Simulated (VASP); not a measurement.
# HfTe2 in VASP: a series of runs, part 3 of 3

VASP 6.6.1. Earlier steps stand in the parts before.

## 5. Single point, PBE, collinear spin, zero start

Input file INCAR:

```
PREC = Accurate
ENCUT = 520
EDIFF = 1E-6
ISMEAR = -1
SIGMA = 0.02
LREAL = F
LASPH = T
NELM = 150
ALGO = Normal
ISIF = 2
LWAVE = F
LCHARG = F
ISPIN = 2
MAGMOM = 0 0 0
LORBIT = 11
LMAXMIX = 4
LDIPOL = T
IDIPOL = 3
DIPOL = 0.5 0.5 0.287
GGA = PE
NBANDS = 22
```

Input file KPOINTS:

```
Automatic mesh
0
Gamma
  6 6 1
```

Input file POSCAR:

```
HfTe2
1.0
    4.0291920155      0.0000000000      0.0000000000
   -2.0145960078      3.4893826421      0.0000000000
    0.0000000000      0.0000000000     31.3519144792
Hf Te
1 2
Direct
    0.0000000000      0.0000000000      0.2870638093
    0.3333333333      0.6666666667      0.3420470742
    0.6666666667      0.3333333333      0.2320805445
```

Potentials or basis: VASP PAW PBE potentials, release 64 (Hf_pv, Te).

On the command line:

```console
$ cat potpaw_PBE.64/Hf_pv/POTCAR potpaw_PBE.64/Te/POTCAR > POTCAR
$ mpirun -np 1 vasp_std > vasp.out
```

OUTCAR:

```text
PREC = Accurate
   ENCUT = 520
   EDIFF = 1E-6
   ISMEAR = -1
   LREAL = F
   LASPH = T
   NELM = 150
   ISIF = 2
   ISPIN = 2
   LORBIT = 11
   GGA = PE

 ion  position               nearest neighbor table
   1  0.000  0.000  0.287-   3 2.90   3 2.90   3 2.90   2 2.90   2 2.90   2 2.90
   2  0.333  0.667  0.342-   1 2.90   1 2.90   1 2.90
   3  0.667  0.333  0.232-   1 2.90   1 2.90   1 2.90

  LATTYP: Found a hexagonal cell.
 ALAT       =     4.0291920155
 C/A-ratio  =     7.7811914544

  Lattice vectors:

 A1 = (   4.0291920155,   0.0000000000,   0.0000000000)
 A2 = (  -2.0145960078,   3.4893826421,   0.0000000000)
 A3 = (   0.0000000000,   0.0000000000,  31.3519144792)

Analysis of symmetry for initial positions (statically):
=====================================================================
 Subroutine PRICEL returns:
 Original cell was already a primitive cell.

 Routine SETGRP: Setting up the symmetry group for a
 hexagonal supercell.

 Subroutine GETGRP returns: Found 12 space group operations
 (whereof  6 operations were pure point group operations)
 out of a pool of 24 trial point group operations.

The static configuration has the point symmetry C_3v.
 The point group associated with its full space group is D_3d.

Analysis of symmetry for dynamics (positions and initial velocities):
=====================================================================
 Subroutine PRICEL returns:
 Original cell was already a primitive cell.

 Routine SETGRP: Setting up the symmetry group for a
 hexagonal supercell.

 Subroutine GETGRP returns: Found 12 space group operations
 (whereof  6 operations were pure point group operations)
 out of a pool of 24 trial point group operations.

The dynamic configuration has the point symmetry C_3v.
 The point group associated with its full space group is D_3d.

Analysis of structural, dynamic, and magnetic symmetry:
=====================================================================
 Subroutine PRICEL returns:
[... 150 lines left out ...]

 val. band max:       -2.6149065506   @ k =   0.5000   0.0000   0.0000
 cond. band min:      -2.5297560385   @ k =   0.0000   0.0000   0.0000
 fundamental gap:      0.0851505121
 Fermi energy:        -2.6030556240

 spin component 1

 k-point     1 :       0.0000    0.0000    0.0000
  band No.  band energies     occupation
      1     -34.3825      1.00000
      2     -34.3825      1.00000
      3     -34.3795      1.00000
      4     -14.5996      1.00000
      5     -13.5522      1.00000
      6      -7.0364      1.00000
[... 164 lines left out ...]
     21       5.3828      0.00000
     22       5.3911      0.00000
 Fermi energy:        -2.6030556240

 spin component 2

 k-point     1 :       0.0000    0.0000    0.0000
  band No.  band energies     occupation
      1     -34.3825      1.00000
      2     -34.3825      1.00000
      3     -34.3795      1.00000
      4     -14.5996      1.00000
      5     -13.5522      1.00000
      6      -7.0364      1.00000
[... 164 lines left out ...]
     21       5.3810      0.00000
     22       5.3910      0.00000

------------------------ aborting loop because EDIFF is reached ----------------------------------------

 vacuum level on the upper side and lower side of the slab       (xc-potential included)         0.001         0.001

  FORCE on cell =-STRESS in cart. coord.  units (eV):
  Direction    XX          YY          ZZ          XY          YZ          ZX
  --------------------------------------------------------------------------------------
  -------------------------------------------------------------------------------------
  Total       -0.4929671     -0.4929671      0.7663750      0.0000000     -0.0000000     -0.0000000
  in kB       -1.7918346     -1.7918346      2.7856163      0.0000000     -0.0000000     -0.0000000
  external PRESSURE =      -0.2660177 kB  Pullay stress =       0.0000000 kB

 VOLUME and BASIS-vectors are now :
 -----------------------------------------------------------------------------
  energy-cutoff  :      520.00
  volume of cell :      440.79
      direct lattice vectors                 reciprocal lattice vectors
     4.029192015  0.000000000  0.000000000     0.248188718  0.143291823  0.000000000
    -2.014596008  3.489382642  0.000000000     0.000000000  0.286583646  0.000000000
     0.000000000  0.000000000 31.351914479     0.000000000  0.000000000  0.031895979

 POSITION                                       TOTAL-FORCE (eV/Angst)
 -----------------------------------------------------------------------------------
      0.00000      0.00000      9.00000         0.000000      0.000000     -0.000000
     -0.00000      2.32626     10.72383        -0.000000      0.000000      0.223812
      2.01460      1.16313      7.27617         0.000000     -0.000000     -0.223812
 -----------------------------------------------------------------------------------
    total drift:                                0.000000     -0.000000      0.000003

  FREE ENERGIE OF THE ION-ELECTRON SYSTEM (eV)
  ---------------------------------------------------
  free  energy   TOTEN  =       -18.6300172781 eV

  energy  without entropy=      -18.6274498531  energy(sigma->0) =      -18.62873357

 vacuum level on the upper side and lower side of the slab         2.114         2.114

 total charge

# of ion       s       p       d       tot
------------------------------------------
    1        0.303   6.396   1.418   8.117
    2        1.370   2.053   0.029   3.452
    3        1.370   2.053   0.029   3.452
--------------------------------------------------
tot          3.042  10.502   1.475  15.020

 magnetization (x)

# of ion       s       p       d       tot
------------------------------------------
    1       -0.000  -0.000  -0.000  -0.000
    2       -0.000   0.000  -0.000  -0.000
    3       -0.000   0.000  -0.000  -0.000
--------------------------------------------------
tot         -0.000   0.000  -0.000  -0.000
```

stdout:

```text
POSCAR found type information on POSCAR HfTe
 POSCAR found :  2 types and       3 ions
 scaLAPACK will be used
 LDA part: xc-table for (Slater+PW92), standard interpolation
 POSCAR, INCAR and KPOINTS ok, starting setup
 FFT: planning ... GRIDC
 FFT: planning ... GRID_SOFT
 FFT: planning ... GRID
 WAVECAR not read
 entering main loop
```

It took 9.1 min on 1 thread of Intel Xeon Platinum 8375C at 2.90GHz (Ice Lake), shared host; peak memory 0.7 GiB.

Results:

```
Free energy                                           : -18.6300 eV
Largest force                                         : 0.224 eV/Å
Band gap on the k mesh                                : none (metal or under the smearing width)
Net moment                                            : 0.00 μB per cell
Valence electrons inside the program's atomic spheres : Hf 8.12; Te 3.45
```

Forces in eV/Å, atoms in the order of the input:
```
Hf   0.000  0.000  0.000
Te   0.000  0.000  0.224
Te   0.000  0.000 -0.224
```

The run has no spin-orbit coupling, so splittings on Hf, Te are missing.

## 6. Summary

| level | spin | gap on the mesh (eV) | largest force (eV/Å) |
| --- | --- | --- | --- |
| PBE | off | none | 0.22 |
| r2SCAN | off | 0.13 | 0.04 |
| PBE | collinear, zero start | none | 0.22 |

Alike in all rows: task single point; potentials or basis VASP PAW PBE potentials, release 64 (Hf_pv, Te); cell as given; k mesh 6 × 6 × 1; cutoff (eV) 520; smearing fermi-dirac 0.02 eV.

On the cell as given the gap runs from zero (PBE) to 0.13 eV (r2SCAN).

Caveats: the PAW data sets were made with another functional, which shifts forces and pressure a little (some runs); spin-orbit coupling is left out, which moves the levels of the heavy elements (some runs).

Absolute energies hang on the potentials; compare differences alone.
